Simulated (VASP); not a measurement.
A cell of PtS$_{2}$ (1T layered) near equilibrium:

```yaml
crystal:
  lattice:
    - [1.78670, -3.09466, 0.00000]
    - [1.78670, 3.09466, 0.00000]
    - [0.00000, 0.00000, 6.13965]
  atoms:
    - { symbol: Pt, position: [0.00000, 0.00000, 0.00000] }
    - { symbol: S, position: [0.33333, 0.66667, 0.19959] }
    - { symbol: S, position: [0.66667, 0.33333, 0.80041] }
```

Level of theory: PBE GGA, VASP's PBE PAW potentials (set 64) (plane waves; VASP 6.6.1).

Without a dispersion term in the relaxation, distances and binding between the weakly bound layers, chains or molecules are unreliable, and so is what depends on them.

```csv
run,ΔE (meV/atom),σxx,σyy,σzz,"largest shear component, with its sign (GPa)",largest force (eV/Å)
as it is,0.0,0.05,0.05,0.11,0.00,0.004
after one change,16.8,-2.53,-2.53,-3.40,0.00,0.979
```
Stress is in GPa, positive when the cell is compressed.

Question: Name the change that produced these shifts.
(A) isotropic strain of -2.0 % with the ions relaxed
(B) atom 3 (S) moved by -0.100 Å along z
(C) shear strain γ_yz = +0.5 %
(D) uniaxial strain of +0.5 % along z

Answer: B, atom 3 (S) moved by -0.100 Å along z

The compound is PtS2 in the 1T layered structure.
